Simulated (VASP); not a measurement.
Here is the system:

```xyz
3
Lattice="1.5032 -2.6036 0.0000 1.5032 2.6036 0.0000 0.0000 0.0000 3.2922" Properties=species:S:1:pos:R:3 pbc="T T T"
Al     1.5032     2.6036     0.0000
B      1.5032     0.8679     1.6461
B      1.5032    -0.8679     1.6461
```

Calculation: PBE GGA, VASP's PBE PAW potentials (set 64) (plane waves; VASP 6.6.1). Numerical set-up: 520 eV cut-off, 13×13×10 Γ-centred mesh, tetrahedra with Blöchl corrections, potentials Al B.

The cores are frozen, which limits the accuracy of field gradients.

Task: Give the principal components of the electric field gradient (V/Å²) and the asymmetry η at each nucleus.

Result: 
```
atom   Vxx   Vyy   Vzz     η
----  ----  ----  ----  ----
Al1   -0.2  -0.2   0.4     -
B2    -6.2  -6.2  12.4  0.00
B3    -6.2  -6.2  12.4  0.00
```

The compound is AlB2 in the AlB2 type structure. It was relaxed first.
